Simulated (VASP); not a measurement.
# A VASP study of MnO2 (Pyrolusite) (PBEsol + D3(BJ) + U): structure first, properties next, part 2 of 10

Aim: relax MnO2 (Pyrolusite) with PBEsol + D3(BJ) + U, compute its properties on that cell and hold them against experiment. The start is a cell from a database of measured crystal structures.

VASP 6.6.1, plane waves and PAW; the level of theory is named at each step.

So far. Step 2 (Magnetic order: ferromagnetic): The run ends ferromagnetic with a largest moment of 3.13 μB, and the mesh shows no gap.

**3. Magnetic order: antiferromagnetic within the cell**

This step: PBEsol with D3(BJ), DFT+U (Mn d 5 eV), spin-polarised from an antiferromagnetic start; plane waves and PAW (Mn_pv, O) (VASP 6.6.1).

Next, a pattern with opposite moments.

Input file INCAR:

```
SYSTEM = MnO2
PREC = Accurate
ENCUT = 520
EDIFF = 1E-06
NELM = 100
ISMEAR = 0
SIGMA = 0.05
LREAL = .FALSE.
ALGO = Normal
GGA = PS
IVDW = 12
NBANDS = 34
ISPIN = 2
MAGMOM = 4 -4 0 0 0 0
LDAU = .TRUE.
LDAUTYPE = 2
LDAUL = 2 -1
LDAUU = 5 0
LDAUJ = 0 0
LDAUPRINT = 1
LASPH = .TRUE.
LMAXMIX = 4
LORBIT = 11
LWAVE = .FALSE.
LCHARG = .FALSE.
KPAR = 8
ISIF = 2
```

Input file POSCAR:

```
MnO2
1.0
    4.3983000000      0.0000000000      0.0000000000
    0.0000000000      4.3983000000      0.0000000000
    0.0000000000      0.0000000000      2.8730000000
Mn O
2 4
Direct
    0.0000000000      0.0000000000      0.0000000000
    0.5000000000      0.5000000000      0.5000000000
    0.3051500000      0.3051500000      0.0000000000
    0.1948500000      0.8051500000      0.5000000000
    0.6948500000      0.6948500000      0.0000000000
    0.8051500000      0.1948500000      0.5000000000
```

Input file KPOINTS:

```
Automatic mesh
0
Gamma
5 5 8
0 0 0
```

Potentials, in the order of the species: Mn_pv and O (PBE family, release 64).

The run is started by

```sh
> mpirun -np 8 vasp_std
```

What it wrote:

```text
[banner, memory and clock lines left out]
running    8 mpi-ranks, on    1 nodes
 distrk:  each k-point on    1 cores,    8 groups
 distr:  one band on    1 cores,    1 groups

 POSCAR found type information on POSCAR MnO
 POSCAR found :  2 types and       6 ions
 [... a notice as in an earlier step ...]

 [... a notice as in an earlier step ...]

 LDA part: xc-table for (Slater+PW92), standard interpolation
 POSCAR, INCAR and KPOINTS ok, starting setup
 FFT: planning ... GRIDC
 FFT: planning ... GRID_SOFT
 FFT: planning ... GRID
 WAVECAR not read
 entering main loop
       N       E                     dE             d eps       ncg     rms          rms(c)
DAV:   1     0.643329247320E+03    0.64333E+03   -0.27937E+04  4136   0.178E+03
DAV:   2     0.752535609249E+01   -0.63580E+03   -0.58605E+03  4422   0.516E+02
DAV:   3    -0.546500015747E+02   -0.62175E+02   -0.60602E+02  4328   0.171E+02
DAV:   4    -0.562104614915E+02   -0.15605E+01   -0.15534E+01  4438   0.270E+01
DAV:   5    -0.562289117736E+02   -0.18450E-01   -0.18441E-01  4532   0.320E+00    0.451E+01
DAV:   6    -0.457976897710E+02    0.10431E+02   -0.76813E+01  4638   0.105E+02    0.385E+01
DAV:   7    -0.443572938087E+02    0.14404E+01   -0.27723E+01  4180   0.754E+01    0.191E+01
DAV:   8    -0.435158230173E+02    0.84147E+00   -0.31355E+00  4262   0.207E+01    0.820E+00
DAV:   9    -0.435163456347E+02   -0.52262E-03   -0.54629E-01  4516   0.143E+01    0.427E+00
DAV:  10    -0.434721007529E+02    0.44245E-01   -0.34432E-01  4242   0.719E+00    0.105E+00
DAV:  11    -0.434759054175E+02   -0.38047E-02   -0.22730E-02  4332   0.134E+00    0.498E-01
DAV:  12    -0.434765947244E+02   -0.68931E-03   -0.24185E-03  4302   0.381E-01    0.283E-01
DAV:  13    -0.434766953432E+02   -0.10062E-03   -0.40085E-04  4290   0.221E-01    0.763E-02
DAV:  14    -0.434767216949E+02   -0.26352E-04   -0.11070E-04  4312   0.771E-02    0.382E-02
DAV:  15    -0.434767265701E+02   -0.48752E-05   -0.15482E-05  4278   0.447E-02    0.127E-02
DAV:  16    -0.434767265353E+02    0.34850E-07   -0.25563E-06  3594   0.136E-02
   1 F= -.44241867E+02 E0= -.44241866E+02  d E =-.185625E-05  mag=     0.0000
```

It took 9.2 s on 8 MPI ranks of Intel Xeon 6975P-C (Granite Rapids), shared host; peak memory 2.2 GiB; 69 s of CPU time.

From OUTCAR (step 3):

```text
 Found     30 irreducible k-points:

   k-points           NKPTS =     30   k-points in BZ     NKDIM =     30   number of bands    NBANDS=     34

   NELECT =      50.0000    total number of electrons

atom =   1  type =  1  l = 2

 onsite density matrix

spin component  1

  0.6314  0.0000  0.2054  0.0000  0.0000
  0.0000  0.7435  0.0000  0.2260  0.0000
  0.2054  0.0000  0.8363  0.0000  0.0000
  0.0000  0.2260  0.0000  0.7435  0.0000
  0.0000  0.0000  0.0000  0.0000  0.9696

spin component  2

  0.2385  0.0000 -0.1131  0.0000  0.0000
  0.0000  0.2224  0.0000 -0.1125  0.0000
 -0.1131  0.0000  0.1379  0.0000  0.0000
  0.0000 -0.1125  0.0000  0.2224  0.0000
  0.0000  0.0000  0.0000  0.0000  0.1195

 occupancies and eigenvectors

  o =  0.0644  v =  0.0000  0.0000  0.0000  0.0000  0.0000 -0.5450  0.0000 -0.8385  0.0000  0.0000      0.0000  0.0000  0.0000  0.0000  0.0000  0.0000  0.0000  0.0000  0.0000  0.0000
  o =  0.1099  v =  0.0000  0.0000  0.0000  0.0000  0.0000  0.0000 -0.7071  0.0000 -0.7071 -0.0000      0.0000  0.0000  0.0000  0.0000  0.0000  0.0000  0.0000  0.0000  0.0000  0.0000
  o =  0.1195  v =  0.0000  0.0000  0.0000  0.0000  0.0000  0.0000  0.0000 -0.0000  0.0000 -1.0000      0.0000  0.0000  0.0000  0.0000  0.0000  0.0000  0.0000  0.0000  0.0000  0.0000
  o =  0.3120  v =  0.0000  0.0000  0.0000  0.0000  0.0000 -0.8385  0.0000  0.5450  0.0000 -0.0000      0.0000  0.0000  0.0000  0.0000  0.0000  0.0000  0.0000  0.0000  0.0000  0.0000
  o =  0.3348  v =  0.0000  0.0000  0.0000  0.0000  0.0000  0.0000 -0.7071  0.0000  0.7071 -0.0000      0.0000  0.0000  0.0000  0.0000  0.0000  0.0000  0.0000  0.0000  0.0000  0.0000
  o =  0.5043  v = -0.8504  0.0000  0.5261  0.0000  0.0000  0.0000  0.0000  0.0000  0.0000  0.0000      0.0000  0.0000  0.0000  0.0000  0.0000  0.0000  0.0000  0.0000  0.0000  0.0000
  o =  0.5175  v =  0.0000  0.7071  0.0000 -0.7071  0.0000  0.0000  0.0000  0.0000  0.0000  0.0000      0.0000  0.0000  0.0000  0.0000  0.0000  0.0000  0.0000  0.0000  0.0000  0.0000
  o =  0.9634  v = -0.5261  0.0000 -0.8504  0.0000 -0.0000  0.0000  0.0000  0.0000  0.0000  0.0000      0.0000  0.0000  0.0000  0.0000  0.0000  0.0000  0.0000  0.0000  0.0000  0.0000
  o =  0.9695  v =  0.0000 -0.7071  0.0000 -0.7071 -0.0000  0.0000  0.0000  0.0000  0.0000  0.0000      0.0000  0.0000  0.0000  0.0000  0.0000  0.0000  0.0000  0.0000  0.0000  0.0000
  o =  0.9696  v =  0.0000 -0.0000 -0.0000  0.0000  1.0000  0.0000  0.0000  0.0000  0.0000  0.0000      0.0000  0.0000  0.0000  0.0000  0.0000  0.0000  0.0000  0.0000  0.0000  0.0000

atom =   2  type =  1  l = 2

 onsite density matrix

spin component  1

  0.2385  0.0000  0.1131  0.0000 -0.0000
  0.0000  0.2224  0.0000  0.1125  0.0000
  0.1131  0.0000  0.1379  0.0000 -0.0000
  0.0000  0.1125  0.0000  0.2224  0.0000
 -0.0000  0.0000 -0.0000  0.0000  0.1195

spin component  2

  0.6314  0.0000 -0.2054  0.0000 -0.0000
  0.0000  0.7435  0.0000 -0.2260  0.0000
 -0.2054  0.0000  0.8363  0.0000  0.0000
  0.0000 -0.2260  0.0000  0.7435  0.0000
 -0.0000  0.0000  0.0000  0.0000  0.9696

 occupancies and eigenvectors

  o =  0.0644  v = -0.5450  0.0000  0.8385  0.0000  0.0000  0.0000  0.0000  0.0000  0.0000  0.0000      0.0000  0.0000  0.0000  0.0000  0.0000  0.0000  0.0000  0.0000  0.0000  0.0000
  o =  0.1099  v =  0.0000  0.7071  0.0000 -0.7071 -0.0000  0.0000  0.0000  0.0000  0.0000  0.0000      0.0000  0.0000  0.0000  0.0000  0.0000  0.0000  0.0000  0.0000  0.0000  0.0000
  o =  0.1195  v = -0.0000 -0.0000  0.0000  0.0000 -1.0000  0.0000  0.0000  0.0000  0.0000  0.0000      0.0000  0.0000  0.0000  0.0000  0.0000  0.0000  0.0000  0.0000  0.0000  0.0000
  o =  0.3120  v = -0.8385  0.0000 -0.5450  0.0000  0.0000  0.0000  0.0000  0.0000  0.0000  0.0000      0.0000  0.0000  0.0000  0.0000  0.0000  0.0000  0.0000  0.0000  0.0000  0.0000
  o =  0.3348  v =  0.0000  0.7071  0.0000  0.7071 -0.0000  0.0000  0.0000  0.0000  0.0000  0.0000      0.0000  0.0000  0.0000  0.0000  0.0000  0.0000  0.0000  0.0000  0.0000  0.0000
  o =  0.5043  v =  0.0000  0.0000  0.0000  0.0000  0.0000  0.8504 -0.0000  0.5261 -0.0000 -0.0000      0.0000  0.0000  0.0000  0.0000  0.0000  0.0000  0.0000  0.0000  0.0000  0.0000
  o =  0.5175  v =  0.0000  0.0000  0.0000  0.0000  0.0000 -0.0000 -0.7071 -0.0000 -0.7071 -0.0000      0.0000  0.0000  0.0000  0.0000  0.0000  0.0000  0.0000  0.0000  0.0000  0.0000
  o =  0.9634  v =  0.0000  0.0000  0.0000  0.0000  0.0000 -0.5261 -0.0000  0.8504  0.0000 -0.0000      0.0000  0.0000  0.0000  0.0000  0.0000  0.0000  0.0000  0.0000  0.0000  0.0000
  o =  0.9695  v =  0.0000  0.0000  0.0000  0.0000  0.0000  0.0000 -0.7071 -0.0000  0.7071  0.0000      0.0000  0.0000  0.0000  0.0000  0.0000  0.0000  0.0000  0.0000  0.0000  0.0000
  o =  0.9696  v =  0.0000  0.0000  0.0000  0.0000  0.0000  0.0000 -0.0000 -0.0000  0.0000 -1.0000      0.0000  0.0000  0.0000  0.0000  0.0000  0.0000  0.0000  0.0000  0.0000  0.0000

 E-fermi :   5.1619

 spin component 1
 k-point     1 :       0.0000    0.0000    0.0000
  band No.  band energies     occupation
    ...
     21       2.1339      1.00000
     22       3.7525      1.00000
     23       4.3567      1.00000
     24       4.4014      1.00000
     25       5.0499      0.99924
     26       5.2740      0.00076
     27       6.5947      0.00000
     28       7.5147      0.00000
     29       8.6052      0.00000
     30       8.8645      0.00000
    ...

 k-point     2 :       0.2000    0.0000    0.0000
  band No.  band energies     occupation
    ...
     21       2.1933      1.00000
     22       3.5924      1.00000
     23       3.9022      1.00000
     24       4.0011      1.00000
     25       4.8593      1.00000
     26       6.0851      0.00000
     27       6.8513      0.00000
     28       7.5814      0.00000
     29       8.5808      0.00000
     30       8.6689      0.00000
    ...

 k-point     3 :       0.4000    0.0000    0.0000
  band No.  band energies     occupation
    ...
     21       2.6019      1.00000
     22       3.2946      1.00000
     23       3.4292      1.00000
     24       3.9262      1.00000
     25       4.3945      1.00000
     26       7.0668      0.00000
     27       7.4135      0.00000
     28       7.6360      0.00000
     29       8.1785      0.00000
     30       8.5288      0.00000
    ...

 k-point     4 :       0.2000    0.2000    0.0000
  band No.  band energies     occupation
    ...
     21       2.4921      1.00000
     22       3.1721      1.00000
     23       3.6429      1.00000
     24       4.3518      1.00000
     25       4.7989      1.00000
     26       6.5790      0.00000
     27       6.6020      0.00000
     28       7.5440      0.00000
     29       8.6243      0.00000
     30       8.8677      0.00000
    ...

 Edisp (eV)   -0.76514

  Total      -0.17667    -0.17667     1.35854     0.00000     0.00000     0.00000
  in kB      -5.09290    -5.09290    39.16302     0.00000     0.00000     0.00000
  external pressure =        9.66 kB  Pullay stress =        0.00 kB

 POSITION                                       TOTAL-FORCE (eV/Angst)
 -----------------------------------------------------------------------------------
      0.00000      0.00000      0.00000         0.000000     -0.000000      0.000000
      2.19915      2.19915      1.43650         0.000000     -0.000000      0.000000
      1.34214      1.34214      0.00000        -0.036101     -0.036101      0.000000
      0.85701      3.54129      1.43650         0.036101     -0.036101      0.000000
      3.05616      3.05616      0.00000         0.036101      0.036101     -0.000000
      3.54129      0.85701      1.43650        -0.036101      0.036101     -0.000000
 -----------------------------------------------------------------------------------
    total drift:                                0.000000      0.000000      0.000000

  FREE ENERGIE OF THE ION-ELECTRON SYSTEM (eV)
  ---------------------------------------------------
  free  energy   TOTEN  =       -44.2418669913 eV

  energy  without entropy=      -44.2418651351  energy(sigma->0) =      -44.24186606

 total charge
# of ion       s       p       d       tot
------------------------------------------
    1        0.367   6.491   4.831  11.689
    2        0.367   6.491   4.831  11.689
    3        1.562   3.469   0.000   5.031
    4        1.562   3.469   0.000   5.031
    5        1.562   3.469   0.000   5.031
    6        1.562   3.469   0.000   5.031
--------------------------------------------------
tot          6.979  26.859   9.662  43.501

 magnetization (x)
# of ion       s       p       d       tot
------------------------------------------
    1        0.016   0.031   2.981   3.028
    2       -0.016  -0.031  -2.981  -3.028
    3       -0.000  -0.001   0.000  -0.001
    4        0.000   0.001   0.000   0.001
    5       -0.000  -0.001   0.000  -0.001
    6        0.000   0.001   0.000   0.001
--------------------------------------------------
tot          0.000   0.000   0.000   0.000

[... 8 parts as in an earlier step ...]

[... 7 further parts left out ...]
```

The gap is read on the k-mesh alone, so it is an upper bound where the band edges lie off the mesh.

A gap read on the k-mesh alone can miss the band edges.

This step gave:

- SCF cycles: 16
- bands: 34
- free energy (TOTEN): -44.24 eV
- Fermi energy: 5.162 eV
- pressure: 0.9659 GPa
- metallic: no
- valence top at k: 0, 0, 0
- conduction bottom at k: 0, 0, 0
- least direct gap at k: 0, 0, 0
- gap on the k-mesh: 0.2241 eV
- least direct gap on the k-mesh: 0.2241 eV

Spin moment in the PAW sphere by atom:

```csv
atom,spin moment in the PAW sphere (μB)
Mn1,3.03
Mn2,-3.03
O3,0.00
O4,0.00
O5,0.00
O6,0.00
```

The energy lies -4.1 meV an atom from the first pattern. The run ends antiferromagnetic with a largest moment of 3.03 μB, and the mesh shows a gap of 0.22 eV.

(Continued in part 3 of 10.)

[Lines on the potential files, build, host, timing and source positions are cut from VASP's logs without a mark.]

[Logs are printed without paths, hosts, clocks, repeated set-up lines and the standing remarks that a program may print on its own settings, such as how far it seeks lower states.]

[Hosts, paths, dates, database ids (printed as entryN), source tags and the programs' standing remarks are cut or masked in the printed files.]

[A measured line is paired with the nearest computed mode of its activity, which favours agreement.]

[In band tables of VASP the shares of atoms and orbitals are scaled to a sum of 1 inside the atoms' spheres.]
